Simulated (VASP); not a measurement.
Level of theory: optB86b-vdW, VASP's PBE PAW potentials (set 64) (plane waves; VASP).

VASP ran on this input.

INCAR:
```
# general
SYSTEM    =  TiS2
PREC      =  Accurate
ENCUT     =  520   # plane-wave cut-off (eV)
LREAL     =  F
LASPH     =  T

# electronic loop
EDIFF     =  1E-7   # SCF stop (eV)
NELM      =  100   # most electronic steps
ALGO      =  Normal   # blocked Davidson
LMAXMIX   =  4   # l cut-off of mixed one-centre charges

# smearing
ISMEAR    =  -5   # tetrahedra, Bloechl

# functional
GGA       =  MK
LUSE_VDW  =  T
AGGAC     =  0.0
PARAM1    =  0.1234
PARAM2    =  1.0

# ions
ISIF      =  2   # forces and stress, cell fixed

# output
LWAVE     =  F
LCHARG    =  T
LORBIT    =  11
NEDOS     =  601   # DOS grid

# other
LEFG      =  T
```

### POSCAR
```
TiS2
3.3812910
  0.4999998967  -0.8660253324   0.0000000000
  0.4999998967   0.8660253324   0.0000000000
  0.0000000000   0.0000000000   1.6854329228
Ti S
1 2
Cart
  0.0000000000   0.0000000000   0.0000000000
  0.4999998967   0.2886756881   0.4225291992
  0.4999998967  -0.2886756881   1.2629037236
```

### KPOINTS
```
Automatic mesh
0
Gamma
12 12 6
0 0 0
```

POTCAR, in this order: Ti_sv S (PBE.64 set). Program: vasp_std.

The resulting files:

OSZICAR:
```
       N       E                     dE             d eps       ncg     rms          rms(c)
DAV:   1     0.212069138871E+03    0.21207E+03   -0.11912E+04  3200   0.151E+03
DAV:   2     0.349309603450E+01   -0.20858E+03   -0.20689E+03  3528   0.383E+02
DAV:   3    -0.175369844003E+02   -0.21030E+02   -0.20965E+02  4944   0.109E+02
DAV:   4    -0.181213567088E+02   -0.58437E+00   -0.58415E+00  4224   0.188E+01
DAV:   5    -0.181442125926E+02   -0.22856E-01   -0.22855E-01  5080   0.321E+00    0.149E+01
DAV:   6    -0.156476233997E+02    0.24966E+01   -0.42671E+01  4432   0.526E+01    0.117E+01
DAV:   7    -0.147589308406E+02    0.88869E+00   -0.23214E+01  4560   0.342E+01    0.602E+00
DAV:   8    -0.145314227832E+02    0.22751E+00   -0.43156E+00  4112   0.164E+01    0.298E+00
DAV:   9    -0.144651912849E+02    0.66231E-01   -0.46534E-01  4192   0.554E+00    0.698E-01
DAV:  10    -0.144633575893E+02    0.18337E-02   -0.30713E-02  3952   0.150E+00    0.395E-01
DAV:  11    -0.144667482525E+02   -0.33907E-02   -0.22427E-02  4752   0.107E+00    0.365E-01
DAV:  12    -0.144637767253E+02    0.29715E-02   -0.13337E-02  4704   0.810E-01    0.580E-02
DAV:  13    -0.144638729194E+02   -0.96194E-04   -0.17105E-04  3464   0.116E-01    0.368E-02
DAV:  14    -0.144637637810E+02    0.10914E-03   -0.12679E-04  5040   0.828E-02    0.833E-03
DAV:  15    -0.144637631554E+02    0.62561E-06   -0.26228E-06  3296   0.153E-02    0.529E-03
DAV:  16    -0.144637559715E+02    0.71839E-05   -0.12394E-06  4408   0.751E-03    0.227E-03
DAV:  17    -0.144637551320E+02    0.83953E-06   -0.67408E-08  2160   0.204E-03    0.142E-03
DAV:  18    -0.144637554163E+02   -0.28434E-06   -0.95231E-09  2168   0.969E-04    0.709E-04
DAV:  19    -0.144637560862E+02   -0.66994E-06   -0.94991E-09  2112   0.669E-04    0.274E-04
DAV:  20    -0.144637565818E+02   -0.49558E-06   -0.53344E-09  1896   0.494E-04    0.369E-05
DAV:  21    -0.144637566398E+02   -0.57995E-07   -0.71138E-10  1832   0.226E-04
   1 F= -.14463757E+02 E0= -.14463757E+02  d E =0.000000E+00
```

### OUTCAR
```
------------------------ aborting loop because EDIFF is reached ----------------------------------------
  FORCE on cell =-STRESS in cart. coord.  units (eV):
  Direction    XX          YY          ZZ          XY          YZ          ZX
  --------------------------------------------------------------------------------------
  Total        0.1091131      0.1091131     -0.0736143      0.0000000     -0.0000000      0.0000000
  in kB        3.0981176      3.0981184     -2.0901783      0.0000000     -0.0000000      0.0000000
  external PRESSURE =       1.3686859 kB  Pullay stress =       0.0000000 kB
  volume of cell :       56.43
      direct lattice vectors                 reciprocal lattice vectors
     1.690645151 -2.928283662  0.000000000     0.295745089 -0.170748485  0.000000000
     1.690645151  2.928283662  0.000000000     0.295745089  0.170748485  0.000000000
     0.000000000  0.000000000  5.698939173     0.000000000  0.000000000  0.175471253
  FREE ENERGIE OF THE ION-ELECTRON SYSTEM (eV)
  ---------------------------------------------------
  free  energy   TOTEN  =       -14.4637566398 eV

  energy  without entropy=      -14.4637566398  energy(sigma->0) =      -14.46375664

 total charge

# of ion       s       p       d       tot
------------------------------------------
    1        2.188   6.197   1.825  10.209
    2        1.358   2.373   0.000   3.731
    3        1.358   2.373   0.000   3.731
--------------------------------------------------
tot          4.904  10.942   1.825  17.670

 Electric field gradients after diagonalization (V/A^2)
 (convention: |V_zz| > |V_xx| > |V_yy|)
----------------------------------------------------------------------
 ion       V_xx      V_yy      V_zz     asymmetry (V_yy - V_xx)/ V_zz
----------------------------------------------------------------------
   1      10.569    10.565   -21.135       0.000
   2       5.053     5.052   -10.105       0.000
   3       5.053     5.052   -10.105       0.000
```
(Selected blocks of OUTCAR.)

For a metal the tetrahedron method with Blöchl corrections gives inexact stress and forces.

The compound is TiS2 in the 1T layered structure. It was relaxed first.
